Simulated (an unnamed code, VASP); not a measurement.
## TaSeS (2H TaSSe monolayer): VASP beside the unnamed code

Aim: how closely do two programs agree when they are given the same cell, functional and k mesh? The structure shown is the start of the unnamed-code relaxation below; VASP solves that cell, so the two are compared at the walk's first step.

Main program and level: unnamed code; plane waves, with VASP 6.6.1 beside it; PBE.

**1. Starting point**

The cell holds 3 atoms: 1 Ta, 1 S and 1 Se. Cell: a = 3.599 Å, b = 3.599 Å, c = 16.660 Å, α = 90.0°, β = 90.0°, γ = 120.0°. As first built, before any earlier steps moved the atoms or strained the cell (in the runner's words): own sheet built from covalent radii; start for a relaxation. Vacuum lies along c.

Coordinates:

```cif
data_structure
_symmetry_space_group_name_H-M 'P 1'
_symmetry_Int_Tables_number 1
_cell_length_a 3.5991
_cell_length_b 3.5991
_cell_length_c 16.6600
_cell_angle_alpha 90.000
_cell_angle_beta 90.000
_cell_angle_gamma 120.000
_cell_volume 186.89
loop_
_atom_site_label
_atom_site_type_symbol
_atom_site_fract_x
_atom_site_fract_y
_atom_site_fract_z
_atom_site_occupancy
Ta1 Ta 0.00000 0.00000 0.50446 1
S2 S 0.33333 0.66667 0.60747 1
Se3 Se 0.33333 0.66667 0.38808 1
```

**2. The unnamed code: relaxation, PBE**

The unnamed code runs on its PAW soft_1 files.

The two programs are compared at the cell with which this relaxation starts, whose forces are those of its first step.

input.yaml

```yaml
crystal:
  lattice:
    - [3.59905, 0.0, 0.0]
    - [-1.799525, 3.116869, 0.0]
    - [0.0, 0.0, 16.66]
  atoms:
    - { symbol: Ta, position: [0.0, 0.0, 0.50445554] }
    - { symbol: S, position: [0.33333333, 0.66666667, 0.60746809] }
    - { symbol: Se, position: [0.33333333, 0.66666667, 0.38807637] }
kpoints:
  mp_grid: { grid: [6, 6, 1] }
scf:
  occupations: { method: fermi_dirac, width: 0.05 }
  max_iter: 100
  lower_state_search: "off"
hamiltonian:
  xc: pbe
  pseudopotentials: { kind: paw, paw: { folder: soft_1 } }
relax:
  adjacent_minimum: "off"
  f_tol: 0.05
  max_steps: 40
  cell: { fix: [c, alpha, beta] }
```

On the command line:

```bash
> dft run input.yaml --threads 4 --pin off --max-ram 10240MiB --backend cpu --events-out ev --progress --plain --runs-dir out
```

Numbers of over 12 decimals in the logs are rounded to 6 here.

What it wrote:

```text
Engine: dft, aarch64-unknown-linux-gnu
Pseudopotentials: kind: paw
Pseudopotential: Ta, paw, valence charge 13, recommended cutoff 420 eV (normal), soft_1/Ta.paw
Pseudopotential: S, paw, valence charge 6, recommended cutoff 420 eV (normal), soft_1/S.paw
Pseudopotential: Se, paw, valence charge 16, recommended cutoff 420 eV (normal), soft_1/Se.paw
Functional definition: PBE
  parameter kappa = 0.804
  parameter beta = 0.066725
  exchange = pbe_x(kappa = kappa, mu = beta*pi^2/3)
  correlation = pbe_c(beta = beta)
Crystal: 3 atoms, lattice volume = 186.888 Å³
Basis set: ecut = 420 eV, 3595 PW (Γ), exchange–correlation on 50×50×240 points (8 copies of the dense FFT grid, shifted against one another)
Bands: 22, of which v1, the nominal top of the filled ones, is band 18 counted from 1 (17 counted from 0)
Symmetry: 6 space group operations
Space group: P3m1 (ITA 156), of the structure as read, at distance tolerance 5.7e-5 Å
k-points: 7 of 36 (time reversal used)
Non-local potential: Ta, projectors of the file, l = 0: 3, l = 1: 2, l = 2: 2, l = 3: 1
Non-local potential: S, projectors of the file, l = 0: 2, l = 1: 2, l = 2: 1
Non-local potential: Se, projectors of the file, l = 0: 2, l = 1: 2, l = 2: 3, l = 3: 1
PAW form: soft (Blöchl's): semilocal exchange-correlation on the pseudo side does not see the compensation charge
PAW one-centre angular grid: Ta, 590 points (default); XC on 64 Gauss nodes
PAW one-centre angular grid: S, 110 points (default); XC on 64 Gauss nodes
PAW one-centre angular grid: Se, 590 points (default); XC on 64 Gauss nodes
Initial density: superposition of atomic densities (neutral atoms: chi_scale 0, normalization atom)
Initial wavefunctions: pseudopotential atomic-orbital guess
Functional: x = pbe(κ = 0.804, μ = 0.219515), c = pbe(β = 0.066725)
SCF iter   1: F=—  HF=-16306.836149 eV  |F-HF|=—  |Δ(HF+E_count)|=         —  Δρ=3.01e-2  dr2=3.75e0  ethr=3.10e-3  ⟨swp⟩=9.0  Hψ=837  notcnv=0
preconditioner: auto → LDOS  [metal: Δε(μ)=0.073 eV  Ē_g=7.878 eV  σ=0.050 eV  W_gap=0.35  n_scr=28 (ndim 8)  ℏωp=11.2 eV  f_vac=0.573  D(μ)=4.58/eV (n_scr^D=28)  β→1.0]
SCF iter   2: F=—  HF=-16306.084431 eV  |F-HF|=—  |Δ(HF+E_count)|=   7.52e-1  Δρ=1.61e-2  dr2=6.42e-1  ethr=3.10e-3  ⟨swp⟩=3.0  Hψ=349  notcnv=0
SCF iter   3: F=—  HF=-16306.121814 eV  |F-HF|=—  |Δ(HF+E_count)|=   3.74e-2  Δρ=8.73e-3  dr2=2.35e-1  ethr=1.83e-3  ⟨swp⟩=2.6  Hψ=257  notcnv=0
SCF iter   4: F=—  HF=-16306.070312 eV  |F-HF|=—  |Δ(HF+E_count)|=   5.15e-2  Δρ=1.75e-3  dr2=7.04e-3  ethr=6.72e-4  ⟨swp⟩=2.0  Hψ=243  notcnv=0
SCF iter   5: F=—  HF=-16306.072338 eV  |F-HF|=—  |Δ(HF+E_count)|=   2.03e-3  Δρ=6.76e-4  dr2=1.37e-3  ethr=2.01e-5  ⟨swp⟩=2.0  Hψ=333  notcnv=0
SCF iter   6: F=—  HF=-16306.071915 eV  |F-HF|=—  |Δ(HF+E_count)|=   4.23e-4  Δρ=2.47e-4  dr2=1.69e-4  ethr=3.91e-6  ⟨swp⟩=2.0  Hψ=285  notcnv=0
SCF iter   7: F=—  HF=-16306.071978 eV  |F-HF|=—  |Δ(HF+E_count)|=   6.26e-5  Δρ=6.33e-5  dr2=8.79e-6  ethr=4.84e-7  ⟨swp⟩=2.0  Hψ=196  notcnv=0
SCF iter   8: F=—  HF=-16306.072010 eV  |F-HF|=—  |Δ(HF+E_count)|=   3.28e-5  Δρ=1.36e-5  dr2=5.37e-7  ethr=2.51e-8  ⟨swp⟩=2.1  Hψ=230  notcnv=0
SCF iter   9: F=-16306.072011 eV  HF=-16306.072011 eV  |F-HF|=2.37e-8  |Δ(HF+E_count)|=   4.13e-7  Δρ=4.13e-6  dr2=7.34e-8  ethr=2.86e-10  ⟨swp⟩=5.1  Hψ=613  notcnv=0
SCF 1 converged in 9 iterations: F = -16306.072011 eV  dr2 = 7.34e-8
  greatest PAW one-centre occupation: 1.000 electrons in one spin orbital (limit 2), on the Se atom at site 2 (counted from 0), in its partial waves of l = 2
relax step   1: F+E_penalty+E_count = -16306.07201079 eV  Δ(F+E_penalty+E_count) = +0.000e0 eV  max|allowed force component| = 3.022e0 eV/Å  Δτ_max = 0.0000 Å  P = -7.031 GPa  Ω = 186.888 Å³  fix = [c, alpha, beta]  reactions: c -9.348 GPa  (9 SCF iters, dr2 threshold 1.00e-7 eV, accepted)
[...]
relax step   3: F+E_penalty+E_count = -16307.18344736 eV  Δ(F+E_penalty+E_count) = -1.735e-1 eV  max|allowed force component| = 7.238e-1 eV/Å  Δτ_max = 0.0411 Å  P = +1.528 GPa  Ω = 164.438 Å³  energy of the carried Pulay correction = +7.718e-4 eV  fix = [c, alpha, beta]  reactions: c +1.780 GPa  (10 SCF iters, dr2 threshold 3.00e-7 eV, accepted)
[...]
relax step   4: F+E_penalty+E_count = -16307.21064042 eV  Δ(F+E_penalty+E_count) = -2.719e-2 eV  max|allowed force component| = 1.399e-1 eV/Å  Δτ_max = 0.0351 Å  P = -0.255 GPa  Ω = 167.557 Å³  energy of the carried Pulay correction = +6.587e-4 eV  fix = [c, alpha, beta]  reactions: c -0.373 GPa  (8 SCF iters, dr2 threshold 3.00e-7 eV, accepted)
[...]
relax step   5: F+E_penalty+E_count = -16307.21160812 eV  Δ(F+E_penalty+E_count) = -9.677e-4 eV  max|allowed force component| = 3.308e-3 eV/Å  Δτ_max = 0.0076 Å  P = -0.022 GPa  Ω = 167.393 Å³  energy of the carried Pulay correction = +6.646e-4 eV  fix = [c, alpha, beta]  reactions: c +0.007 GPa  (6 SCF iters, dr2 threshold 3.00e-7 eV, accepted)
[...]
relax step   6: F+E_penalty+E_count = -16307.21082197 eV  Δ(F+E_penalty+E_count) = +7.861e-4 eV  max|allowed force component| = 3.896e-3 eV/Å  Δτ_max = 0.0000 Å  P = -0.021 GPa  Ω = 167.393 Å³  fix = [c, alpha, beta]  reactions: c +0.010 GPa  stress off target by 3.65e-2 GPa on what of the cell is left free  SCF on the basis re-selected at this cell (its energy is not comparable with the rows above)  (7 SCF iters)
basis re-selected at this cell: Δ(F+E_penalty+E_count) = +7.861e-4 eV, ΔP = +0.001 GPa vs the last step (what re-selecting the basis moved, of the pressure what is left beyond the Pulay correction that the steps carried, after the strain that the cell walked since its last selection, with what the two solves' SCF thresholds leave and, on support functions, any second-order correction that the steps lacked; it is no measure of the basis error at this ecutwfc). The dense FFT grid was sized anew with the basis: this SCF ran on 24×24×120 points, the steps before it on 25×25×120, so part of this shift can come from that change (see relax.cell in the input reference). [rest of the remark cut]
SCF converged after 7 iterations
Free energy (F): -16307.210822 eV
Harris-Foulkes:  -16307.210822 eV  (|F-HF|=6.91e-11)
Internal energy: -16307.179503 eV  (E = F + TS)
E sigma→0 (E₀):  -16307.195162 eV
Entropy (-TS):   -0.031319 eV (-10.440 meV/atom)
Fermi energy:    0.306547 eV
--- Per-component energies (eV) ---
  E_band       = -891.497420
  E_kinetic    = 608.043229
  E_local      = -19621.687668  (includes V_loc(G=0)·N_el)
  E_nonlocal   = -330.841919
  E_hartree    = 9580.062488
  E_xc         = -494.924985
  E_vxc        = -406.281076  (∫ρ·V_xc dr)
  E_paw        = -11043.218378  (= ΣΔE_a)
  E_vpaw       = -300.854522  (= ΣTr[D̂ρ^β])
  E_aug_tail   = -0.000272  (compensation charges beyond the density's cutoff)
  E_ewald      = 4995.388003
  E_smearing   = -0.031319  (= −TS)
  E_closure    = 0.000000  (closes the sum)
  Σ components = -16307.210822   (vs F -16307.210822, Δ=0.00e0)
--- Forces (eV/Å), atoms counted from 1 ---
  atom   1  Ta     0.00000000     0.00000000    -0.00092999
  atom   2  S      0.00000000     0.00000000     0.00389610
  atom   3  Se     0.00000000     0.00000000    -0.00296633
  max |Σ_I F_I| component: 2.27e-7 eV/Å
--- Stress (GPa, compression-positive) ---
       -0.036466       0.000000       0.000000
        0.000000      -0.036466       0.000000
        0.000000       0.000000       0.010312
  P = ⅓ Tr σ = -0.0209 GPa (-0.209 kbar)
--- Relaxed structure (5 steps of the walk, 5 accepted, 1 SCFs on fresh bases) ---
  F+E_penalty+E_count = -16307.21082197 eV   max|allowed force component| = 3.896e-3 eV/Å   (the final SCF, on the basis selected at the relaxed cell)
  cell:  # Å, volume = 167.3930 Å³
    - [3.406166, 0, 0]
    - [-1.703083, 2.949826, 0]
    - [0, 0, 16.66]
  atoms:
    - { symbol: Ta, position: [-3.7007434016308443e-17, -2.4671622953265834e-17, 0.504377] }
    - { symbol: S, position: [0.333333, 0.666667, 0.594921] }
    - { symbol: Se, position: [0.333333, 0.666667, 0.400702] }
```

Run time: 4.4 s. Hardware: 4 threads of Arm Neoverse V2, shared host; peak memory 0.45 GiB.

The column dr2 measures how far the density is from self-consistency, as an energy; F and HF (Harris–Foulkes) agree once it is small.

**3. VASP: single point, PBE, start cell**

The same cell, functional, mesh and smearing now go to VASP, with its own data sets.

Lines of VASP's logs that name or quote its potential files are left out.

INCAR

```
SYSTEM = TaSeS
PREC = Accurate
ENCUT = 400
EDIFF = 1E-06
NELM = 120
ISMEAR = -1
SIGMA = 0.05
LREAL = .FALSE.
ALGO = Normal
GGA = PE
NBANDS = 17
LASPH = .TRUE.
LORBIT = 11
LWAVE = .FALSE.
LCHARG = .FALSE.
ISIF = 2
GGA_COMPAT = .FALSE.
```

POSCAR

```
TaSeS
1.0
    3.5990500000      0.0000000000      0.0000000000
   -1.7995250000      3.1168690000      0.0000000000
    0.0000000000      0.0000000000     16.6600000000
Ta S Se
1 1 1
Direct
    0.0000000000      0.0000000000      0.5044555222
    0.3333333333      0.6666666667      0.6074680672
    0.3333333333      0.6666666667      0.3880763505
```

KPOINTS

```
Automatic mesh
0
Gamma
6 6 1
0 0 0
```

The projector-augmented-wave data sets are Ta_pv, S and Se (PBE family, release 64).

On the command line:

```bash
> mpirun -np 1 vasp_std
```

What it wrote:

```text
[banner, memory and clock lines left out]
running    1 mpi-ranks, on    1 nodes
 distrk:  each k-point on    1 cores,    1 groups
 distr:  one band on    1 cores,    1 groups

 POSCAR found type information on POSCAR TaS Se
 POSCAR found :  3 types and       3 ions
 LDA part: xc-table for (Slater+PW92), standard interpolation
 POSCAR, INCAR and KPOINTS ok, starting setup
 FFT: planning ... GRIDC
 FFT: planning ... GRID_SOFT
 FFT: planning ... GRID
 WAVECAR not read
 entering main loop
       N       E                     dE             d eps       ncg     rms          rms(c)
DAV:   1     0.104004226823E+03    0.10400E+03   -0.94232E+03   294   0.840E+02
DAV:   2    -0.133777772290E+02   -0.11738E+03   -0.11589E+03   303   0.194E+02
DAV:   3    -0.231312417482E+02   -0.97535E+01   -0.96987E+01   353   0.537E+01
DAV:   4    -0.232992961833E+02   -0.16805E+00   -0.16758E+00   324   0.772E+00
DAV:   5    -0.233028419925E+02   -0.35458E-02   -0.35409E-02   329   0.108E+00    0.111E+01
DAV:   6    -0.214818489609E+02    0.18210E+01   -0.15327E+01   258   0.180E+01    0.615E+00
DAV:   7    -0.211906859999E+02    0.29116E+00   -0.33990E+00   265   0.764E+00    0.317E+00
DAV:   8    -0.211149871630E+02    0.75699E-01   -0.61678E-01   283   0.425E+00    0.588E-01
DAV:   9    -0.211108216382E+02    0.41655E-02   -0.35580E-02   295   0.110E+00    0.297E-01
DAV:  10    -0.211098645210E+02    0.95712E-03   -0.19983E-03   314   0.304E-01    0.165E-01
DAV:  11    -0.211093026131E+02    0.56191E-03   -0.94427E-04   303   0.169E-01    0.669E-02
DAV:  12    -0.211092245571E+02    0.78056E-04   -0.16883E-04   306   0.623E-02    0.448E-02
DAV:  13    -0.211091359256E+02    0.88631E-04   -0.21313E-04   289   0.652E-02    0.158E-02
DAV:  14    -0.211091498421E+02   -0.13916E-04   -0.19180E-05   298   0.217E-02    0.128E-02
DAV:  15    -0.211092056739E+02   -0.55832E-04   -0.10482E-05   266   0.153E-02    0.624E-03
DAV:  16    -0.211092351793E+02   -0.29505E-04   -0.18436E-05   278   0.139E-02    0.427E-03
DAV:  17    -0.211092996113E+02   -0.64432E-04   -0.45000E-06   271   0.806E-03    0.441E-03
DAV:  18    -0.211093151292E+02   -0.15518E-04   -0.63273E-07   249   0.331E-03    0.265E-03
DAV:  19    -0.211093450859E+02   -0.29957E-04   -0.12240E-06   210   0.405E-03    0.163E-03
DAV:  20    -0.211093504555E+02   -0.53695E-05   -0.25135E-07   206   0.184E-03    0.323E-04
DAV:  21    -0.211093539603E+02   -0.35048E-05   -0.25313E-07   202   0.130E-03    0.221E-04
DAV:  22    -0.211093542960E+02   -0.33564E-06   -0.12276E-08   138   0.382E-04
   1 F= -.21109354E+02 E0= -.21094078E+02  d E =-.305530E-01
```

From OUTCAR (step 3):

```text
ion  position               nearest neighbor table
   1  0.000  0.000  0.504-   2 2.70   2 2.70   2 2.70   3 2.84   3 2.84   3 2.84
   2  0.333  0.667  0.607-   1 2.70   1 2.70   1 2.70
   3  0.333  0.667  0.388-   1 2.84   1 2.84   1 2.84

  LATTYP: Found a hexagonal cell.
 ALAT       =     3.5990500000
 C/A-ratio  =     4.6289993193

 Subroutine GETGRP returns: Found  6 space group operations
 (whereof  6 operations were pure point group operations)

The static configuration has the point symmetry C_3v.

 Found      7 irreducible k-points:

   k-points           NKPTS =      7   k-points in BZ     NKDIM =      7   number of bands    NBANDS=     17

   dimension x,y,z NGX =    24 NGY =   24 NGZ =  112
   dimension x,y,z NGXF=    48 NGYF=   48 NGZF=  224

   ENCUT  =  400.0 eV  29.40 Ry    5.42 a.u.   5.87  5.87 27.17*2*pi/ulx,y,z

   NELECT =      23.0000    total number of electrons

 k-points in reciprocal lattice and weights: Automatic mesh
   0.00000000  0.00000000  0.00000000       0.028
   0.16666667 -0.00000000  0.00000000       0.167
   0.33333333  0.00000000  0.00000000       0.167
   0.50000000 -0.00000000  0.00000000       0.083
   0.16666667  0.16666667  0.00000000       0.167
   0.33333333  0.16666667  0.00000000       0.333
   0.33333333  0.33333333  0.00000000       0.056

 average (electrostatic) potential at core
       1 -46.1230       2 -93.4369       3 -60.0577

 E-fermi :  -2.1865

 k-point     1 :       0.0000    0.0000    0.0000
  band No.  band energies     occupation
    ...
      7      -3.9418      2.00000
      8      -3.9418      2.00000
      9      -3.9266      2.00000
     10      -2.8211      1.99999
     11      -2.8211      1.99999
     12      -1.7512      0.00033
     13       0.0631      0.00000
     14       0.0631      0.00000
     15       0.2885      0.00000
     16       0.2885      0.00000
    ...

 k-point     2 :       0.1667   -0.0000    0.0000
  band No.  band energies     occupation
    ...
      7      -4.8325      2.00000
      8      -4.1576      2.00000
      9      -3.9038      2.00000
     10      -3.3993      2.00000
     11      -3.0719      2.00000
     12      -2.0055      0.05212
     13      -0.2888      0.00000
     14      -0.0477      0.00000
     15       0.2369      0.00000
     16       0.6904      0.00000
    ...

 k-point     3 :       0.3333    0.0000    0.0000
  band No.  band energies     occupation
    ...
      8      -5.2915      2.00000
      9      -4.1852      2.00000
     10      -3.8378      2.00000
     11      -3.0861      2.00000
     12      -2.5311      1.99797
     13       0.0035      0.00000
     14       0.0615      0.00000
     15       0.7648      0.00000
     16       1.2026      0.00000
     17       2.7166      0.00000

  Total       -6.8688642     -6.8688654    -10.9097342      0.0000000      0.0000000     -0.0000000
  in kB      -58.8862752    -58.8862854    -93.5283617      0.0000000      0.0000000     -0.0000000
  external PRESSURE =     -70.4336408 kB  Pullay stress =       0.0000000 kB

  energy-cutoff  :      400.00
  volume of cell :      186.89
      direct lattice vectors                 reciprocal lattice vectors
     3.599050000  0.000000000  0.000000000     0.277851100  0.160417393  0.000000000
    -1.799525000  3.116869000  0.000000000     0.000000000  0.320834786  0.000000000
     0.000000000  0.000000000 16.660000000     0.000000000  0.000000000  0.060024010

 POSITION                                       TOTAL-FORCE (eV/Angst)
 -----------------------------------------------------------------------------------
      0.00000      0.00000      8.40423         0.000000      0.000000      0.082876
     -0.00000      2.07791     10.12042        -0.000000      0.000000     -3.022853
     -0.00000      2.07791      6.46535        -0.000000      0.000000      2.939977
 -----------------------------------------------------------------------------------
    total drift:                                0.000000     -0.000000     -0.000237

  FREE ENERGIE OF THE ION-ELECTRON SYSTEM (eV)
  ---------------------------------------------------
  free  energy   TOTEN  =       -21.1093542960 eV

  energy  without entropy=      -21.0788012466  energy(sigma->0) =      -21.09407777

 total charge
# of ion       s       p       d       tot
------------------------------------------
    1        0.257   6.105   2.053   8.415
    2        1.357   2.263   0.000   3.620
    3        1.478   2.235   0.028   3.741
--------------------------------------------------
tot          3.093  10.603   2.081  15.776

[... 3 further parts left out ...]
```

**4. Differences**

Known differences besides the potentials themselves: the data sets hold 35 valence electrons in the unnamed code (on its PAW soft_1 files) and 23 in VASP; the cutoff is 420 eV in the unnamed code and 400 eV in VASP. Total energies have different zeros and are not compared.

Forces (eV/Å; atoms numbered as in POSCAR):

```
atom       unnamed x, y, z          VASP x, y, z
 Ta1   0.000, 0.000, 0.073   0.000, 0.000, 0.083
  S2  0.000, 0.000, -3.022  0.000, 0.000, -3.023
 Se3   0.000, 0.000, 2.949   0.000, 0.000, 2.940
```

The forces differ by 4.5 meV/Å r.m.s., which is 0.3 % of the r.m.s. force of 1.406 eV/Å (both taken over all components). Where the cell holds vacuum, a pressure given here is an average over it and none of the material.

**5. Results**

```
r.m.s. force difference (single point, PBE, start cell) : 0.32 % of the r.m.s. force
```

In words: The r.m.s. force difference is 0.32 % of the r.m.s. force (single point, PBE, start cell), within the 3 % picked in this series as the mark of a large difference. The data sets hold unlike numbers of valence electrons (35 in the unnamed code and 23 in VASP), so part of the differences may come from the potentials. Such differences can come from data sets, numerical settings and the points named under the comparisons, not from the functional's error against experiment.

[Lines on the potential files, build, host, timing and source positions are cut from VASP's logs without a mark.]

[Logs are printed without paths, hosts, clocks, repeated set-up lines and the standing remarks that a program may print on its own settings, such as how far it seeks lower states.]

[Hosts, paths, dates, database ids (printed as entryN), source tags and the programs' standing remarks are cut or masked in the printed files.]

[VASP runs that did not converge can be left out without a line of their own.]
